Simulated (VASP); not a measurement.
# Cu3Ge (Pmmn) in VASP: relaxation of the atoms with r2SCAN

Aim: the relaxation of the atoms of Cu3Ge with r2SCAN.

Program: VASP 6.6.1. These are calculated values, not measurements. Logs are shortened: lines on timing, memory, paths and dates and some standing lists are left out, and cuts for length are marked.

### Step 1. The cell of the first run

It takes space group Pmmn (No. 59, orthorhombic). Conventional cell: a = 4.107 Å, b = 5.220 Å, c = 4.507 Å, α = 90.00°, β = 90.00°, γ = 90.00°. Cu (site symmetry mm2) has 8 Cu at 2.55 to 2.60 Å and 4 Ge at 2.55 to 2.61 Å within 3.4 Å. Cu (site symmetry m) has 8 Cu at 2.55 to 2.61 Å and 4 Ge at 2.55 to 2.60 Å within 3.4 Å. Ge (site symmetry mm2) has 12 Cu at 2.55 to 2.61 Å within 3.4 Å.

### Step 2. Relaxation of the atoms, r2SCAN

POSCAR

```
Cu3Ge
1.0
    5.2198330000      0.0000000000      0.0000000000
    0.0000000000      4.1074100000      0.0000000000
    0.0000000000      0.0000000000      4.5067410000
Cu Ge
6 2
Direct
    0.0000000000      0.5000000000      0.6670000000
    0.5000000000      0.0000000000      0.3330000000
    0.2500000000      0.0000000000      0.8330000000
    0.7500000000      0.0000000000      0.8330000000
    0.7500000000      0.5000000000      0.1670000000
    0.2500000000      0.5000000000      0.1670000000
    0.0000000000      0.0000000000      0.3330000000
    0.5000000000      0.5000000000      0.6670000000
```

INCAR.step1

```
PREC = Accurate ; ENCUT = 520
ISMEAR = 1 ; SIGMA = 0.0492
LREAL = False ; LASPH = True
NELM = 100 ; GGA = PE
ALGO = Normal ; EDIFF = 1E-4
LWAVE = True ; LCHARG = False
KPAR = 4
```

INCAR.step2

```
PREC = Accurate ; ENCUT = 520
EDIFF = 1E-7 ; ISMEAR = 1
SIGMA = 0.0492 ; LREAL = False
LASPH = True ; NELM = 100
ALGO = Normal ; ISIF = 2
LWAVE = False ; LCHARG = False
METAGGA = R2SCAN ; LMIXTAU = True
IBRION = 2 ; NSW = 80
EDIFFG = -0.01 ; ISTART = 1
KPAR = 4
```

KPOINTS

```
Automatic mesh
0
Gamma
  4 6 4
```

Potentials or basis: VASP PAW PBE potentials, release 64 (Cu, Ge_d).

Launch:

```
> cat potpaw_PBE.64/Cu/POTCAR potpaw_PBE.64/Ge_d/POTCAR > POTCAR
> cp INCAR.step1 INCAR
> mpirun -np 4 vasp_std > vasp.out
> cp INCAR.step2 INCAR
> mpirun -np 4 vasp_std > vasp.out
```

OUTCAR:

```text
PREC = Accurate
   ENCUT = 520
   EDIFF = 1E-7
   ISMEAR = 1
   LREAL = False
   LASPH = True
   NELM = 100
   ISIF = 2
   METAGGA = R2SCAN
   IBRION = 2
   NSW = 80
   EDIFFG = -0.01
   ISTART = 1

 ion  position               nearest neighbor table
   1  0.000  0.500  0.667-   3 2.55   4 2.55   3 2.55   4 2.55   7 2.55   7 2.55   6 2.60   6 2.60
                             5 2.60   5 2.60   8 2.61   8 2.61
   2  0.500  0.000  0.333-   5 2.55   6 2.55   5 2.55   6 2.55   8 2.55   8 2.55   4 2.60   4 2.60
                             3 2.60   3 2.60   7 2.61   7 2.61
   3  0.250  0.000  0.833-   1 2.55   8 2.55   1 2.55   8 2.55   6 2.55   6 2.55   7 2.60   7 2.60
                             2 2.60   2 2.60   4 2.61   4 2.61
   4  0.750  0.000  0.833-   1 2.55   8 2.55   1 2.55   8 2.55   5 2.55   5 2.55   7 2.60   7 2.60
                             2 2.60   2 2.60   3 2.61   3 2.61
   5  0.750  0.500  0.167-   2 2.55   7 2.55   2 2.55   7 2.55   4 2.55   4 2.55   8 2.60   1 2.60
                             8 2.60   1 2.60   6 2.61   6 2.61
   6  0.250  0.500  0.167-   2 2.55   7 2.55   2 2.55   7 2.55   3 2.55   3 2.55   8 2.60   1 2.60
                             8 2.60   1 2.60   5 2.61   5 2.61
   7  0.000  0.000  0.333-   5 2.55   6 2.55   5 2.55   6 2.55   1 2.55   1 2.55   4 2.60   3 2.60
                             4 2.60   3 2.60   2 2.61   2 2.61
   8  0.500  0.500  0.667-   3 2.55   4 2.55   3 2.55   4 2.55   2 2.55   2 2.55   6 2.60   5 2.60
                             6 2.60   5 2.60   1 2.61   1 2.61

  LATTYP: Found a simple orthorhombic cell.
 ALAT       =     4.1074100000
 B/A-ratio  =     1.0972220937
 C/A-ratio  =     1.2708332015

  Lattice vectors:

 A1 = (   0.0000000000,   4.1074100000,   0.0000000000)
 A2 = (   0.0000000000,   0.0000000000,   4.5067410000)
 A3 = (   5.2198330000,   0.0000000000,   0.0000000000)

Analysis of symmetry for initial positions (statically):
=====================================================================
 Subroutine PRICEL returns:
 Original cell was already a primitive cell.

 Routine SETGRP: Setting up the symmetry group for a
 simple orthorhombic supercell.

 Subroutine GETGRP returns: Found  8 space group operations
 (whereof  4 operations were pure point group operations)
 out of a pool of  8 trial point group operations.

The static configuration has the point symmetry C_2v.
 The point group associated with its full space group is D_2h.

Analysis of symmetry for dynamics (positions and initial velocities):
=====================================================================
 Subroutine PRICEL returns:
 Original cell was already a primitive cell.

 Routine SETGRP: Setting up the symmetry group for a
 simple orthorhombic supercell.

 Subroutine GETGRP returns: Found  8 space group operations
 (whereof  4 operations were pure point group operations)
 out of a pool of  8 trial point group operations.

The dynamic configuration has the point symmetry C_2v.
 The point group associated with its full space group is D_2h.

 Subroutine INISYM returns: Found  8 space group operations
 (whereof  4 operations are pure point group operations),
 and found     1 'primitive' translations

----------------------------------------------------------------------------------------

                                     Primitive cell

  volume of cell :      96.6245

  direct lattice vectors                    reciprocal lattice vectors
     5.219833000  0.000000000  0.000000000     0.191577010  0.000000000  0.000000000
     0.000000000  4.107410000  0.000000000     0.000000000  0.243462425  0.000000000
     0.000000000  0.000000000  4.506741000     0.000000000  0.000000000  0.221889831

  length of vectors
     5.219833000  4.107410000  4.506741000     0.191577010  0.243462425  0.221889831

  position of ions in fractional coordinates (direct lattice)
     0.000000000  0.500000000  0.667000000
     0.500000000  0.000000000  0.333000000
     0.250000000  0.000000000  0.833000000
     0.750000000  0.000000000  0.833000000
     0.750000000  0.500000000  0.167000000
     0.250000000  0.500000000  0.167000000
     0.000000000  0.000000000  0.333000000
     0.500000000  0.500000000  0.667000000

  ion indices of the primitive-cell ions
   primitive index   ion index
                 1           1
                 2           2
                 3           3
                 4           4
                 5           5
                 6           6
                 7           7
                 8           8

----------------------------------------------------------------------------------------

 KPOINTS: Automatic mesh

Automatic generation of k-mesh.
 Grid dimensions read from file:
 generate k-points for:    4    6    4

 Generating k-lattice:

  Cartesian coordinates                     Fractional coordinates (reciprocal lattice)
     0.047894253  0.000000000  0.000000000     0.250000000  0.000000000  0.000000000
     0.000000000  0.040577071  0.000000000     0.000000000  0.166666667  0.000000000
     0.000000000  0.000000000  0.055472458     0.000000000  0.000000000  0.250000000

  Length of vectors
     0.047894253  0.040577071  0.055472458

  Shift w.r.t. Gamma in fractional coordinates (k-lattice)
     0.000000000  0.000000000  0.000000000

 Subroutine IBZKPT returns following result:
 ===========================================

 Found     36 irreducible k-points:

 Following reciprocal coordinates:
            Coordinates               Weight
  0.000000  0.000000  0.000000      1.000000
  0.250000  0.000000  0.000000      2.000000
  0.500000  0.000000  0.000000      1.000000
  0.000000  0.166667  0.000000      2.000000
  0.250000  0.166667  0.000000      4.000000
  0.500000  0.166667  0.000000      2.000000
[... 16 lines left out ...]
  0.250000  0.500000  0.250000      4.000000
  0.500000  0.500000  0.250000      2.000000
 [... further k-points ...]
   k-points           NKPTS =     36   k-points in BZ     NKDIM =     36   number of bands    NBANDS=     56
   number of dos      NEDOS =    301   number of ions     NIONS =      8
   total plane-waves  NPLWV =  46080
   dimension x,y,z NGX =    40 NGY =   32 NGZ =   36
   dimension x,y,z NGXF=    80 NGYF=   64 NGZF=   72
   ions per type =               6   2
   NGX,Y,Z   is equivalent  to a cutoff of  12.74, 12.95, 13.28 a.u.
   NGXF,Y,Z  is equivalent  to a cutoff of  25.48, 25.90, 26.56 a.u.
 SYSTEM =  unknown system
   PREC   = accura    normal or accurate (medium, high low for compatibility)
   ISTART =      1    job   : 0-new  1-cont  2-samecut
   ICHARG =      0    charge: 1-file 2-atom 10-const
   ISPIN  =      1    spin polarized calculation?
   LNONCOLLINEAR =      F non collinear calculations
   LSORBIT =      F    spin-orbit coupling
   LASPH  =      T    aspherical Exc in radial PAW
   ENCUT  =  520.0 eV  38.22 Ry    6.18 a.u.   9.71  7.64  8.38*2*pi/ulx,y,z
   NELM   =    100;   NELMIN=  2; NELMDL=  0     # of ELM steps
   EDIFF  = 0.1E-06   stopping-criterion for ELM
   LREAL  =      F    real-space projection
   EDIFFG = -.1E-01   stopping-criterion for IOM
   NSW    =     80    number of steps for IOM
   IBRION =      2    ionic relax: 0-MD 1-quasi-New 2-CG
   NFREE  =      1    steps in history (QN), initial steepest desc. (CG)
   ISIF   =      2    stress and relaxation
   ISYM   =      2    0-nonsym 1-usesym 2-fastsym
   POTIM  = 0.5000    time-step for ionic-motion
   TEBEG  =    0.0;   TEEND  =   0.0 temperature during run
   PSTRESS=    0.0 pullay stress
   NELECT =      94.0000    total number of electrons
   NUPDOWN=      -1.0000    fix difference up-down
   EMIN   =  10.00;   EMAX   =-10.00  energy-range for DOS
   EFERMI =   0.00;   METHOD = LEGACY
   ISMEAR =     1;   SIGMA  =   0.05  broadening in eV -4-tet -1-fermi 0-gaus
   EFERMI_NEDOS =   21; number of points for ismear=-14 and -15
   IALGO  =     38    algorithm
   IMIX   =      4    mixing-type and parameters
     AMIX     =   0.40;   BMIX     =  1.00
     AMIX_MAG =   1.60;   BMIX_MAG =  1.00
  volume/ion in A,a.u.               =      12.08        81.51
  Fermi-wavevector in a.u.,A,eV,Ry     =   1.622140  3.065400 35.801534  2.631339
  Thomas-Fermi vector in A             =   2.715802
   LORBIT       =      0    0 simple, 1 ext, 2 COOP (PROOUT), +10 PAW based schemes
   METAGGA = R2SCAN    functional components
   LHFCALC =     F    Hartree Fock is set to
   AEXX    =    0.0000 exact exchange contribution
   IVDW    =     0    specifies the selected vdW correction
   LEPSILON=     F    determine dielectric tensor
   LRPA    =     F    only Hartree local field effects (RPA)
 conjugate gradient relaxation of ions
 non-spin polarized calculation
 Methfessel and Paxton  Order N= 1 SIGMA  =   0.05
  energy-cutoff  :      520.00
  volume of cell :       96.62
 maximum number of plane-waves:      2648
 NGX is ok and might be reduce to    40
   NGX = 19   NGY = 15   NGZ = 17

--------------------------------------- Ionic step        1  -------------------------------------------

 number of electron      93.9999970 magnetization

 Free energy of the ion-electron system (eV)
  ---------------------------------------------------
  ext. energy  EPLUGINS =         0.00000000
  ---------------------------------------------------
  free energy    TOTEN  =       -92.57680891 eV

  energy without entropy =      -92.57601207  energy(sigma->0) =      -92.57654329

------------------------ aborting loop because EDIFF is reached ----------------------------------------

  FORCE on cell =-STRESS in cart. coord.  units (eV):
  Direction    XX          YY          ZZ          XY          YZ          ZX
  --------------------------------------------------------------------------------------
  -------------------------------------------------------------------------------------
  Total        3.0497593      2.4753846      2.2745717      0.0000000      0.0000000      0.0000000
  in kB       50.5695257     41.0455428     37.7157677      0.0000000      0.0000000      0.0000000
  external PRESSURE =      43.1102787 kB  Pullay stress =       0.0000000 kB
[... 237 lines left out ...]
  energy  without entropy=      -92.5853727171  energy(sigma->0) =      -92.58610326

--------------------------------------- Ionic step        7  -------------------------------------------

 number of electron      93.9999986 magnetization

 Free energy of the ion-electron system (eV)
  ---------------------------------------------------
  ext. energy  EPLUGINS =         0.00000000
  ---------------------------------------------------
  free energy    TOTEN  =       -92.58653674 eV

  energy without entropy =      -92.58548354  energy(sigma->0) =      -92.58618568

 E-fermi :   8.7853     XC(G=0): -14.0810

 val. band max:        8.7645852366   @ k =   0.5000   0.3333   0.0000
 cond. band min:       8.7903692447   @ k =   0.0000   0.1667   0.2500
 fundamental gap:      0.0257840081
 Fermi energy:         8.7852924011

 k-point     1 :       0.0000    0.0000    0.0000
  band No.  band energies     occupation
      1     -16.7326      2.00000
      2     -16.7320      2.00000
      3     -16.7308      2.00000
      4     -16.7299      2.00000
      5     -16.7271      2.00000
      6     -16.7240      2.00000
[... 1405 lines left out ...]
     55      16.1760      0.00000
     56      16.1760      0.00000

 [... further k-points ...]

------------------------ aborting loop because EDIFF is reached ----------------------------------------

  FORCE on cell =-STRESS in cart. coord.  units (eV):
  Direction    XX          YY          ZZ          XY          YZ          ZX
  --------------------------------------------------------------------------------------
  -------------------------------------------------------------------------------------
  Total        2.9604438      2.5114221      2.3778146      0.0000000      0.0000000      0.0000000
  in kB       49.0885432     41.6430981     39.4276883      0.0000000      0.0000000      0.0000000
  external PRESSURE =      43.3864432 kB  Pullay stress =       0.0000000 kB
[... 23 lines left out ...]
  FREE ENERGIE OF THE ION-ELECTRON SYSTEM (eV)
  ---------------------------------------------------
  free  energy   TOTEN  =       -92.5865367401 eV

  energy  without entropy=      -92.5854835449  energy(sigma->0) =      -92.58618568

 reached required accuracy - stopping structural energy minimisation
```

Run time: 9.6 min. Hardware: 4 MPI ranks of Intel Xeon 6975P-C (Granite Rapids), shared host; peak memory 0.31 GiB.

Results:

| Item | Value |
| --- | --- |
| Free energy | -92.5865 eV |
| Energy gained by relaxing | 1.2 meV/atom |
| Ionic steps | 7 |
| Pressure after relaxing | 4.3 GPa |
| Largest force after relaxing | 0.008 eV/Å |
| Band gap on the k mesh | zero (bands 47 and 48 overlap by 3.56 eV) |

Forces on the atoms (eV/Å):
```
Cu   0.000  0.000 -0.003
Cu   0.000  0.000  0.003
Cu  -0.008  0.000  0.002
Cu   0.008  0.000  0.002
Cu  -0.008  0.000 -0.002
Cu   0.008  0.000 -0.002
Ge   0.000  0.000 -0.003
Ge   0.000  0.000  0.003
```

Stress tensor (GPa, compression positive):
```
4.91 0.00 0.00
0.00 4.16 0.00
0.00 0.00 3.94
```

The path:
```csv
step,energy change (eV),largest force (eV/Å),pressure (GPa)
1,0.0000,0.1823,4.31
2,-0.0069,0.0867,4.31
3,-0.0088,0.0677,4.34
4,-0.0093,0.0470,4.34
5,-0.0096,0.0171,4.34
6,-0.0097,0.0157,4.35
7,-0.0097,0.0085,4.34
```

Final structure:
```
Cu Ge
1.0
     5.21983    0.00000    0.00000
     0.00000    4.10741    0.00000
     0.00000    0.00000    4.50674
Cu Ge
6 2
Direct
  0.00000 0.50000 0.66538
  0.50000 0.00000 0.33462
  0.25152 0.00000 0.83678
  0.74848 0.00000 0.83678
  0.75152 0.50000 0.16322
  0.24848 0.50000 0.16322
  0.00000 0.00000 0.32849
  0.50000 0.50000 0.67151
```

Levels at points of the mesh, in eV from the Fermi level:
| k point | band 43 | band 44 | band 45 | band 46 | band 47 | band 48 | band 49 | band 50 | band 51 | band 52 |
| --- | --- | --- | --- | --- | --- | --- | --- | --- | --- | --- |
| (0.00, 0.00, 0.00) | -2.34 | -2.03 | -1.69 | -0.84 | 0.95 | 1.66 | 1.74 | 2.63 | 2.70 | 4.05 |
| (0.50, 0.00, 0.00) | -1.12 | -1.12 | -0.35 | -0.35 | -0.26 | -0.26 | 1.60 | 1.60 | 3.16 | 3.16 |
| (0.00, 0.50, 0.00) | -2.02 | -2.02 | -1.57 | -1.57 | -1.19 | -1.19 | 1.86 | 1.86 | 4.90 | 4.90 |
| (0.50, 0.50, 0.00) | -2.45 | -2.45 | 0.04 | 0.04 | 0.37 | 0.37 | 1.67 | 1.67 | 2.84 | 2.84 |
| (0.00, 0.00, 0.50) | -1.97 | -1.73 | -1.57 | -0.62 | 0.28 | 0.31 | 1.35 | 2.53 | 4.12 | 5.14 |
| (0.50, 0.00, 0.50) | -2.42 | -2.42 | 1.18 | 1.18 | 1.28 | 1.28 | 2.67 | 2.67 | 2.74 | 2.74 |
| (0.00, 0.50, 0.50) | -2.41 | -2.41 | -2.00 | -2.00 | -1.86 | -1.86 | 1.11 | 1.11 | 2.81 | 2.81 |
| (0.50, 0.50, 0.50) | -2.39 | -2.39 | -2.22 | -2.22 | -2.18 | -2.18 | 5.51 | 5.51 | 5.80 | 5.80 |

Caveat: the PAW data sets were made with another functional, which shifts forces and pressure a little.

The gap in the log of VASP goes by the Fermi energy; the results here count the filled bands.